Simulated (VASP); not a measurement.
# Gap, carriers and strain in BiB (F-43m), part 2 of 8

Wanted: where the band edges of BiB lie, how heavy the carriers are and how strain moves the gap. The cell is generated by rule, not measured, and may not be a known phase.

VASP 6.6.1, plane waves and PAW; the level of theory is named at each step.

So far, least gap on mesh and path (eV): step 3 (bands on a dense mesh) 0.537.

## Step 4: Effective masses

Level of this step: PBE; plane waves and PAW (B, Bi_d); invented cell (VASP).

Masses follow from the curvature at each edge; two step lengths test the parabola and the numerical noise.

File INCAR:

```
SYSTEM = BiB
PREC = Accurate
ENCUT = 420
EDIFF = 1E-08
NELM = 100
ISMEAR = 0
SIGMA = 0.02
LREAL = .FALSE.
ALGO = Normal
GGA = PE
NBANDS = 15
LORBIT = 11
LWAVE = .FALSE.
LCHARG = .FALSE.
KPAR = 4
```

File POSCAR:

```
BiB
1.0
    0.0000000000      2.7135500000      2.7135500000
    2.7135500000      0.0000000000      2.7135500000
    2.7135500000      2.7135500000      0.0000000000
B Bi
1 1
Direct
    0.0000000000      0.0000000000      0.0000000000
    0.2500000000      0.2500000000      0.2500000000
```

File KPOINTS:

```
Automatic mesh
0
Gamma
10 10 10
0 0 0
```

File KPOINTS_OPT:

```
points round the band edges
26
Reciprocal
  0.0000000000   0.0000000000   0.0000000000 1
  0.0000000000   0.0000000000   0.0000000000 1
  0.0000000000  -0.0034549992  -0.0034549992 1
 -0.0000000000   0.0034549992   0.0034549992 1
 -0.0034549992   0.0000000000  -0.0034549992 1
  0.0034549992   0.0000000000   0.0034549992 1
 -0.0034549992  -0.0034549992   0.0000000000 1
  0.0034549992   0.0034549992   0.0000000000 1
  0.0000000000  -0.0129562469  -0.0129562469 1
 -0.0000000000   0.0129562469   0.0129562469 1
 -0.0129562469   0.0000000000  -0.0129562469 1
  0.0129562469   0.0000000000   0.0129562469 1
 -0.0129562469  -0.0129562469   0.0000000000 1
  0.0129562469   0.0129562469   0.0000000000 1
  0.0000000000  -0.0034549992  -0.0034549992 1
 -0.0000000000   0.0034549992   0.0034549992 1
 -0.0034549992   0.0000000000  -0.0034549992 1
  0.0034549992   0.0000000000   0.0034549992 1
 -0.0034549992  -0.0034549992   0.0000000000 1
  0.0034549992   0.0034549992   0.0000000000 1
  0.0000000000  -0.0129562469  -0.0129562469 1
 -0.0000000000   0.0129562469   0.0129562469 1
 -0.0129562469   0.0000000000  -0.0129562469 1
  0.0129562469   0.0000000000   0.0129562469 1
 -0.0129562469  -0.0129562469   0.0000000000 1
  0.0129562469   0.0129562469   0.0000000000 1
```

The projector-augmented-wave data sets are B and Bi_d (PBE family, release 64).

Command:

```console
$ mpirun -np 4 vasp_std
```

Log:

```text
[... set-up lines as in an earlier step ...]
 entering main loop
       N       E                     dE             d eps       ncg     rms          rms(c)
[... 11 cycles as in an earlier step ...]
DAV:  12    -0.897015477005E+01    0.11401E-05   -0.59857E-06  1811   0.213E-02    0.269E-03
DAV:  13    -0.897015519337E+01   -0.42332E-06   -0.11139E-06  1627   0.723E-03    0.606E-04
DAV:  14    -0.897015517496E+01    0.18415E-07   -0.30945E-08  1894   0.126E-03    0.274E-04
DAV:  15    -0.897015517336E+01    0.16012E-08   -0.42344E-09  1223   0.457E-04
   1 F= -.89701552E+01 E0= -.89701552E+01  d E =-.963578E-24
 Start KPOINTS_OPT (optional k-point list driver)
k-point batch [1-26\26]
       N       E                     dE             ncg
DAV:   1     0.967750593030E+03   -0.55345E+03      780
DAV:   2    -0.228297651812E+04   -0.32507E+04      794
DAV:   3    -0.251710697343E+04   -0.23413E+03      920
DAV:   4    -0.252336844369E+04   -0.62615E+01      913
DAV:   5    -0.252355675000E+04   -0.18831E+00     1120
DAV:   6    -0.252356715556E+04   -0.10406E-01     1191
DAV:   7    -0.252356730778E+04   -0.15222E-03     1157
DAV:   8    -0.252356731208E+04   -0.42989E-05     1220
DAV:   9    -0.252356731212E+04   -0.40307E-07      954
DAV:  10    -0.252356731212E+04   -0.11769E-08      901
```

Wall time 6 s (4 MPI ranks of AMD EPYC 9R45, shared host); peak memory 0.58 GiB; 22 s of CPU time.

From OUTCAR (step 4):

```text
The static configuration has the point symmetry T_d .

 Found     47 irreducible k-points:

   NELECT =      18.0000    total number of electrons

 E-fermi :   7.6867

 k-point     1 :       0.0000    0.0000    0.0000
  band No.  band energies     occupation
    ...
      5     -15.5547      2.00000
      6      -6.8593      2.00000
      7       7.5525      2.00000
      8       7.5525      2.00000
      9       7.5525      2.00000
     10       8.0902      0.00000
     11      10.4103      0.00000
     12      10.4103      0.00000
     13      10.4103      0.00000
     14      13.8883      0.00000
    ...

 k-point     2 :       0.1000    0.0000    0.0000
  band No.  band energies     occupation
    ...
      5     -15.5546      2.00000
      6      -6.7259      2.00000
      7       5.9269      2.00000
      8       7.2931      2.00000
      9       7.2931      2.00000
     10       8.7052      0.00000
     11      10.7215      0.00000
     12      10.7215      0.00000
     13      10.7895      0.00000
     14      14.7320      0.00000
    ...

  Total        1.0711070      1.0711070      1.0711070      0.0000000     -0.0000000      0.0000000
  in kB       42.9437483     42.9437483     42.9437483      0.0000000     -0.0000000      0.0000000
  external PRESSURE =      42.9437483 kB  Pullay stress =       0.0000000 kB

  FREE ENERGIE OF THE ION-ELECTRON SYSTEM (eV)
  ---------------------------------------------------
  free  energy   TOTEN  =        -8.9701551734 eV

  energy  without entropy=       -8.9701551734  energy(sigma->0) =       -8.97015517

 total charge
# of ion       s       p       d       tot
------------------------------------------
    1        0.677   1.031   0.000   1.708
    2        1.419   1.636   9.969  13.024
--------------------------------------------------
tot          2.096   2.668   9.969  14.732

[... 9 parts as in an earlier step ...]

[... 5 further parts left out ...]
```

This step gave:

```yaml
scf_cycles: 15
bands: 15
irreducible_k_points: 47
free_energy_toten: -8.970 eV
fermi_energy: 7.687 eV
pressure: 4.294 GPa
```

Central differences; holes have negative curvature. Effective masses along the Cartesian axes:

```tsv
edge	band from the gap	direction	step (Å⁻¹)	mass (electron masses)
VBM	-1	x	0.008	-0.222
VBM	-2	x	0.008	-0.222
VBM	-3	x	0.008	-0.03889
VBM	-1	y	0.008	-0.222
VBM	-2	y	0.008	-0.222
VBM	-3	y	0.008	-0.03889
VBM	-1	z	0.008	-0.222
VBM	-2	z	0.008	-0.222
VBM	-3	z	0.008	-0.03889
VBM	-1	x	0.03	-0.2234
VBM	-2	x	0.03	-0.2234
VBM	-3	x	0.03	-0.04372
VBM	-1	y	0.03	-0.2234
VBM	-2	y	0.03	-0.2234
VBM	-3	y	0.03	-0.04372
VBM	-1	z	0.03	-0.2234
VBM	-2	z	0.03	-0.2234
VBM	-3	z	0.03	-0.04372
CBM	1	x	0.008	0.04162
CBM	1	y	0.008	0.04162
CBM	1	z	0.008	0.04162
CBM	1	x	0.03	0.0472
CBM	1	y	0.03	0.0472
CBM	1	z	0.03	0.0472
```

The run ends at a pressure of 4.29 GPa.

## Step 5: Bands with spin-orbit coupling

This step: PBE, spin-orbit coupling; plane waves and PAW (B, Bi_d); invented cell (VASP 6.6.1).

Spin-orbit coupling can split and shift the band edges, more so for heavy elements, so the bands are solved again with spinors.

File INCAR:

```
SYSTEM = BiB
PREC = Accurate
ENCUT = 420
EDIFF = 1E-06
NELM = 100
ISMEAR = 0
SIGMA = 0.02
LREAL = .FALSE.
ALGO = Normal
GGA = PE
LNONCOLLINEAR = .TRUE.
MAGMOM = 0 0 0 0 0 0
NBANDS = 30
GGA_COMPAT = .FALSE.
LASPH = .TRUE.
LSORBIT = .TRUE.
LORBIT = 11
LWAVE = .FALSE.
LCHARG = .FALSE.
KPAR = 4
ISIF = 2
```

POSCAR is that of step 4.

KPOINTS is that of step 4.

File KPOINTS_OPT:

```
Line mode
16
Line-mode
Reciprocal
  0.00000000   0.00000000   0.00000000 GAMMA
  0.50000000   0.00000000   0.50000000 X

  0.50000000   0.00000000   0.50000000 X
  0.50000000   0.25000000   0.75000000 W

  0.50000000   0.25000000   0.75000000 W
  0.37500000   0.37500000   0.75000000 K

  0.37500000   0.37500000   0.75000000 K
  0.00000000   0.00000000   0.00000000 GAMMA

  0.00000000   0.00000000   0.00000000 GAMMA
  0.50000000   0.50000000   0.50000000 L

  0.50000000   0.50000000   0.50000000 L
  0.62500000   0.25000000   0.62500000 U

  0.62500000   0.25000000   0.62500000 U
  0.50000000   0.25000000   0.75000000 W

  0.50000000   0.25000000   0.75000000 W
  0.50000000   0.50000000   0.50000000 L

  0.50000000   0.50000000   0.50000000 L
  0.37500000   0.37500000   0.75000000 K

  0.62500000   0.25000000   0.62500000 U
  0.50000000   0.00000000   0.50000000 X
```

Command:

```console
$ mpirun -np 4 vasp_ncl
```

Log:

```text
[... set-up lines as in an earlier step ...]
 entering main loop
       N       E                     dE             d eps       ncg     rms          rms(c)
DAV:   1     0.172873162603E+03    0.17287E+03   -0.81092E+03  4398   0.124E+03
DAV:   2     0.684941049827E+01   -0.16602E+03   -0.15956E+03  4448   0.374E+02
DAV:   3    -0.975014808049E+01   -0.16600E+02   -0.16369E+02  5280   0.128E+02
DAV:   4    -0.103329444662E+02   -0.58280E+00   -0.58172E+00  5308   0.257E+01
DAV:   5    -0.103572346121E+02   -0.24290E-01   -0.24288E-01  6262   0.492E+00    0.384E+00
DAV:   6    -0.966686046816E+01    0.69037E+00   -0.98940E-01  5984   0.850E+00    0.145E+00
DAV:   7    -0.964563913948E+01    0.21221E-01   -0.24163E-01  5128   0.264E+00    0.809E-01
DAV:   8    -0.964301362462E+01    0.26255E-02   -0.24073E-02  5696   0.178E+00    0.547E-01
DAV:   9    -0.964309977148E+01   -0.86147E-04   -0.22125E-03  5290   0.464E-01    0.108E-01
DAV:  10    -0.964287119139E+01    0.22858E-03   -0.17315E-03  6120   0.494E-01    0.473E-02
DAV:  11    -0.964293273655E+01   -0.61545E-04   -0.17406E-04  4850   0.102E-01    0.200E-02
DAV:  12    -0.964295543674E+01   -0.22700E-04   -0.38013E-05  4998   0.543E-02    0.388E-03
DAV:  13    -0.964295609709E+01   -0.66035E-06   -0.19224E-06  5094   0.143E-02
   1 F= -.96429561E+01 E0= -.96429561E+01  d E =-.493495E-34  mag=    -0.0000     0.0000    -0.0000
 Start KPOINTS_OPT (optional k-point list driver)
k-point batch [1-73\160]
       N       E                     dE             ncg
DAV:   1     0.290471924155E+04   -0.25482E+05     4386
DAV:   2    -0.910979083093E+04   -0.12015E+05     4450
DAV:   3    -0.103421348418E+05   -0.12323E+04     5362
DAV:   4    -0.103872995462E+05   -0.45165E+02     5488
DAV:   5    -0.103887847380E+05   -0.14852E+01     6230
DAV:   6    -0.103888222180E+05   -0.37480E-01     6232
DAV:   7    -0.103888227993E+05   -0.58123E-03     6264
DAV:   8    -0.103888228110E+05   -0.11747E-04     5500
DAV:   9    -0.103888228115E+05   -0.43088E-06     3464
[...]
k-point batch [147-160\160]
       N       E                     dE             ncg
DAV:   1     0.336960556237E+05   -0.76276E+04      840
DAV:   2     0.313855695101E+05   -0.23105E+04      840
DAV:   3     0.311643344803E+05   -0.22124E+03     1092
DAV:   4     0.311572844810E+05   -0.70500E+01     1122
DAV:   5     0.311571150513E+05   -0.16943E+00     1186
DAV:   6     0.311571113945E+05   -0.36568E-02     1248
DAV:   7     0.311571113349E+05   -0.59614E-04     1202
DAV:   8     0.311571113331E+05   -0.17122E-05     1136
DAV:   9     0.311571113331E+05   -0.61824E-07      778
```

It took 58 s on 4 MPI ranks; peak memory 1.3 GiB; 3.8 min of CPU time.

OUTCAR, selected parts (step 5):

```text
   k-points           NKPTS =     73   k-points in BZ     NKDIM =     73   number of bands    NBANDS=     30

   NELECT =      18.0000    total number of electrons

 E-fermi :   7.9034

 k-point     1 :       0.0000    0.0000    0.0000
  band No.  band energies     occupation
    ...
     14       6.5899      1.00000
     15       7.7382      1.00000
     16       7.7382      1.00000
     17       7.7382      1.00000
     18       7.7382      1.00000
     19       8.0809      0.00000
     20       8.0809      0.00000
     21       9.5061      0.00000
     22       9.5061      0.00000
     23      11.0051      0.00000
    ...

  Total        1.0870114      1.0870114      1.0870114      0.0000000      0.0000000      0.0000000
  in kB       43.5814036     43.5814036     43.5814036      0.0000000      0.0000000      0.0000000
  external PRESSURE =      43.5814036 kB  Pullay stress =       0.0000000 kB

 POSITION                                       TOTAL-FORCE (eV/Angst)
 -----------------------------------------------------------------------------------
      0.00000      0.00000      0.00000         0.000000      0.000000      0.000000
      1.35678      1.35678      1.35678        -0.000000     -0.000000     -0.000000
 -----------------------------------------------------------------------------------
    total drift:                               -0.000000     -0.000000     -0.000000

  FREE ENERGIE OF THE ION-ELECTRON SYSTEM (eV)
  ---------------------------------------------------
  free  energy   TOTEN  =        -9.6429560971 eV

  energy  without entropy=       -9.6429560971  energy(sigma->0) =       -9.64295610

 Spin-Orbit-Coupling matrix elements
 Ion:    1  E_soc:     -0.0000591
 Ion:    2  E_soc:     -1.3958090

 magnetization (x)
# of ion       s       p       d       tot
------------------------------------------
    1        0.000   0.000   0.000   0.000
    2        0.000   0.000  -0.000   0.000
--------------------------------------------------
tot          0.000   0.000  -0.000   0.000

 magnetization (y)
# of ion       s       p       d       tot
------------------------------------------
    1        0.000   0.000   0.000   0.000
    2       -0.000   0.000   0.000  -0.000
--------------------------------------------------
tot         -0.000   0.000   0.000  -0.000

 magnetization (z)
# of ion       s       p       d       tot
------------------------------------------
    1        0.000  -0.000   0.000  -0.000
    2       -0.000  -0.000   0.000  -0.000
--------------------------------------------------
tot         -0.000  -0.000   0.000  -0.000

[... 6 parts as in an earlier step ...]

[... 10 further parts left out ...]
```

LASPH is on here and off in scalar runs of this session, so a comparison with those holds both changes. VASP adds spin-orbit coupling inside the spheres on scalar-relativistic partial waves, which describe the 6p1/2 states imperfectly, so such gaps can be off by a tenth of an eV or more.

This step gave:

- SCF cycles: 13
- bands: 30
- irreducible k-points: 73
- free energy (TOTEN): -9.643 eV
- Fermi energy: 7.903 eV
- pressure: 4.358 GPa
- least gap on mesh and path: 0.3426 eV
- least direct gap on mesh and path: 0.3427 eV

The spin moment in the PAW sphere vanishes on all atoms.

On-site spin-orbit energy by atom:

```tsv
atom	on-site spin-orbit energy (eV)
B1	0.00
Bi2	-1.40
```

Electronic bands along the path, in eV, zero at the valence-band top; v1 is the highest filled band, c1 the lowest empty one:

```tsv
point	v4	v3	v2	v1	c1	c2	c3	c4
Γ	0.00	0.00	0.00	0.00	0.34	0.34	1.77	1.77
0.47 of the way	-2.78	-2.78	-2.03	-2.03	0.96	0.96	2.42	2.42
X	-4.25	-4.25	-3.45	-3.45	0.68	0.68	0.77	0.77
0.53 of the way	-5.09	-4.42	-4.06	-3.96	1.72	1.91	2.01	2.10
W	-5.64	-4.57	-4.55	-4.29	3.22	3.22	3.68	3.71
0.53 of the way	-5.66	-4.85	-3.95	-3.64	1.86	2.09	3.45	3.59
K	-5.71	-4.96	-3.32	-3.21	1.11	1.14	3.41	3.57
0.47 of the way	-4.22	-3.45	-1.46	-1.33	1.80	1.88	3.49	3.76
Γ	0.00	0.00	0.00	0.00	0.34	0.34	1.77	1.77
0.47 of the way	-1.59	-1.59	-0.87	-0.84	0.75	0.75	3.13	3.13
L	-2.35	-2.35	-1.54	-1.54	0.35	0.35	3.69	3.69
0.47 of the way	-4.28	-3.74	-2.46	-2.35	1.52	1.60	3.55	3.59
U	-5.71	-4.96	-3.32	-3.21	1.11	1.14	3.41	3.57
0.47 of the way	-5.66	-4.85	-3.95	-3.64	1.86	2.09	3.45	3.59
W	-5.64	-4.57	-4.55	-4.29	3.22	3.22	3.68	3.71
0.53 of the way	-4.60	-3.96	-2.94	-2.53	1.95	2.13	3.13	3.50
L	-2.35	-2.35	-1.54	-1.54	0.35	0.35	3.69	3.69
0.53 of the way	-4.63	-4.04	-2.59	-2.48	1.55	1.59	3.69	3.71
K	-5.71	-4.96	-3.32	-3.21	1.11	1.14	3.41	3.57
jump to U	-5.71	-4.96	-3.32	-3.21	1.11	1.14	3.41	3.57
0.47 of the way	-4.93	-4.40	-3.61	-3.51	0.84	0.85	1.72	1.94
X	-4.25	-4.25	-3.45	-3.45	0.68	0.68	0.77	0.77
```

Of the projections kept (B, Bi), the largest for each band there; the rest of the weight can lie on other orbitals:

```tsv
point	v4	v3	v2	v1	c1	c2	c3	c4
Γ	B 0.64	B 0.64	B 0.64	B 0.64	B 0.64	B 0.64	B 0.50	B 0.50
X	Bi 0.62	Bi 0.62	Bi 0.57	Bi 0.57	Bi 0.58	Bi 0.58	Bi 0.53	Bi 0.53
W	Bi 0.72	Bi 0.67	Bi 0.59	Bi 0.60	B 0.72	B 0.72	B 0.70	B 0.72
K	Bi 0.68	Bi 0.64	Bi 0.58	Bi 0.58	Bi 0.53	Bi 0.54	B 0.66	B 0.69
Γ	B 0.64	B 0.64	B 0.64	B 0.64	B 0.64	B 0.64	B 0.50	B 0.50
L	Bi 0.60	Bi 0.60	B 0.50	B 0.50	B 0.55	B 0.55	Bi 0.62	Bi 0.62
```

(Part 2 of 8 ends here.)

[Lines on the potential files, build, host, timing and source positions are cut from VASP's logs without a mark.]

[Logs are printed without paths, hosts, clocks, repeated set-up lines and the standing remarks that a program may print on its own settings, such as how far it seeks lower states.]

[Hosts, paths, dates, database ids (printed as entryN), source tags and the programs' standing remarks are cut or masked in the printed files.]

[In band tables of VASP the shares of atoms and orbitals are scaled to a sum of 1 inside the atoms' spheres.]
